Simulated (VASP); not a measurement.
Consider the following.

```
FeSi63
1.0
   10.93707     0.00000     0.00000
    0.00000    10.93707     0.00000
    0.00000     0.00000    10.93707
Si Fe
63 1
Direct
  0.50000   0.00000   0.00000
  0.62500   0.12500   0.12500
  0.75000   0.25000   0.00000
  0.87500   0.37500   0.12500
  0.75000   0.00000   0.25000
  0.87500   0.12500   0.37500
  0.00000   0.00000   0.00000
  0.12500   0.12500   0.12500
  0.25000   0.25000   0.00000
  0.37500   0.37500   0.12500
  0.50000   0.50000   0.00000
  0.62500   0.62500   0.12500
  0.75000   0.75000   0.00000
  0.87500   0.87500   0.12500
  0.25000   0.00000   0.25000
  0.37500   0.12500   0.37500
  0.50000   0.25000   0.25000
  0.62543   0.37930   0.37866
  0.75000   0.50000   0.25000
  0.87500   0.62500   0.37500
  0.50000   0.00000   0.50000
  0.62500   0.12500   0.62500
  0.75000   0.25000   0.50000
  0.87500   0.37500   0.62500
  0.75000   0.00000   0.75000
  0.87500   0.12500   0.87500
  0.00000   0.50000   0.00000
  0.12500   0.62500   0.12500
  0.25000   0.75000   0.00000
  0.37500   0.87500   0.12500
  0.00000   0.25000   0.25000
  0.12500   0.37500   0.37500
  0.25000   0.50000   0.25000
  0.37597   0.62676   0.37537
  0.50000   0.75000   0.25000
  0.62500   0.87500   0.37500
  0.00000   0.00000   0.50000
  0.12500   0.12500   0.62500
  0.25000   0.25000   0.50000
  0.37612   0.37931   0.62652
  0.62281   0.62123   0.62660
  0.75000   0.75000   0.50000
  0.87500   0.87500   0.62500
  0.25000   0.00000   0.75000
  0.37500   0.12500   0.87500
  0.50000   0.25000   0.75000
  0.62500   0.37500   0.87500
  0.75000   0.50000   0.75000
  0.87500   0.62500   0.87500
  0.00000   0.75000   0.25000
  0.12500   0.87500   0.37500
  0.00000   0.50000   0.50000
  0.12500   0.62500   0.62500
  0.25000   0.75000   0.50000
  0.37500   0.87500   0.62500
  0.00000   0.25000   0.75000
  0.12500   0.37500   0.87500
  0.25000   0.50000   0.75000
  0.37500   0.62500   0.87500
  0.50000   0.75000   0.75000
  0.62500   0.87500   0.87500
  0.00000   0.75000   0.75000
  0.12500   0.87500   0.87500
  0.49951   0.49746   0.50355
```
Cell charge +1.
Starting moments: 3.0 μB on Fe and zero on every Si (the first sites, in μB, in the order of the atoms Si Si Si Si Si Si Si Si Si Si Si Si Si Si Si Si Si Si Si Si Si Si Si Si Si Si Si Si Si Si Si Si Si Si Si Si Si Si Si Si Si Si Si Si Si Si Si Si Si Si Si Si Si Si Si Si Si Si Si Si): 0.0 0.0 0.0 0.0 0.0 0.0 0.0 0.0 0.0 0.0 0.0 0.0 0.0 0.0 0.0 0.0 0.0 0.0 0.0 0.0 0.0 0.0 0.0 0.0 0.0 0.0 0.0 0.0 0.0 0.0 0.0 0.0 0.0 0.0 0.0 0.0 0.0 0.0 0.0 0.0 0.0 0.0 0.0 0.0 0.0 0.0 0.0 0.0 0.0 0.0 0.0 0.0 0.0 0.0 0.0 0.0 0.0 0.0 0.0 0.0.

These are PBE GGA, VASP's PBE PAW potentials (set 64) (plane waves; VASP) values and carry that method's errors. Numerical set-up: PREC = Normal, LREAL = Auto, ISYM = 0, NELECT = 259.0, EDIFF = 1E-5, 400 eV cut-off, 1×1×1 Γ-centred mesh, Gaussian smearing of 0.050 eV, potentials Si Fe.

The cell is charged, with a uniform compensating background. The supercell is sampled at Γ alone, which is coarse: total energies, pressure and levels can be off, energies of defects by several tenths of an eV.

**Question.** The ions are relaxed. Which structure does the run end with?

**Answer.** 
```
FeSi63
1.0
   10.93707     0.00000     0.00000
    0.00000    10.93707     0.00000
    0.00000     0.00000    10.93707
Si Fe
63 1
Direct
  0.50016   0.00020   0.00021
  0.62527   0.12548   0.12571
  0.75005   0.24987   0.00021
  0.87467   0.37479   0.12566
  0.74992   0.99993   0.25016
  0.87463   0.12557   0.37484
  0.99988   0.99994   0.99995
  0.12501   0.12495   0.12499
  0.25003   0.25003   0.00027
  0.37521   0.37506   0.12525
  0.49978   0.49988   0.00011
  0.62506   0.62497   0.12504
  0.74995   0.75003   0.00010
  0.87513   0.87507   0.12509
  0.25003   0.00029   0.25016
  0.37524   0.12533   0.37514
  0.49989   0.25177   0.25176
  0.61955   0.38102   0.38109
  0.74853   0.50049   0.25149
  0.87501   0.62503   0.37514
  0.49978   0.00003   0.49990
  0.62500   0.12508   0.62497
  0.74857   0.25152   0.50055
  0.87520   0.37504   0.62513
  0.74988   0.00007   0.74996
  0.87510   0.12496   0.87504
  0.99988   0.50005   0.00031
  0.12542   0.62528   0.12554
  0.24987   0.75015   0.00018
  0.37485   0.87491   0.12548
  0.00010   0.25004   0.25009
  0.12527   0.37508   0.37509
  0.25146   0.49974   0.25151
  0.38036   0.61997   0.38036
  0.50040   0.74871   0.25131
  0.62507   0.87489   0.37517
  0.99977   0.00006   0.50002
  0.12545   0.12533   0.62521
  0.25151   0.25162   0.49990
  0.38012   0.38044   0.62038
  0.61953   0.61926   0.62006
  0.74836   0.74838   0.49987
  0.87457   0.87463   0.62521
  0.24998   0.99998   0.75002
  0.37480   0.12535   0.87486
  0.50036   0.25136   0.74884
  0.62520   0.37489   0.87530
  0.74877   0.49939   0.74901
  0.87481   0.62527   0.87480
  0.99992   0.75003   0.25016
  0.12546   0.87485   0.37486
  0.99990   0.49992   0.49989
  0.12502   0.62503   0.62499
  0.25134   0.74873   0.50050
  0.37522   0.87503   0.62509
  0.00004   0.24993   0.75008
  0.12532   0.37476   0.87505
  0.25101   0.50061   0.74906
  0.37503   0.62515   0.87530
  0.49955   0.74867   0.74891
  0.62525   0.87480   0.87482
  0.99993   0.75005   0.74995
  0.12503   0.87506   0.87503
  0.49946   0.50028   0.50055
```
Cell charge +1. The cell ends with 0.01 μB, although its odd number of electrons (259) calls for an unpaired spin. The run lost the moment set on Fe and settled on a spin-paired state with fractional occupations, so the structure belongs to that state, which need not be the ground state. At least one ionic step on the way also stopped short of electronic self-consistency. Moments on the first 30 sites: 0.00 0.00 0.00 0.00 0.00 0.00 0.00 0.00 0.00 0.00 0.00 0.00 0.00 0.00 0.00 0.00 0.00 0.00 0.00 0.00 0.00 0.00 0.00 0.00 0.00 0.00 0.00 0.00 0.00 0.00 μB.

The cell is a supercell with a defect, built from Si (diamond): Fe_Si, charge +1.
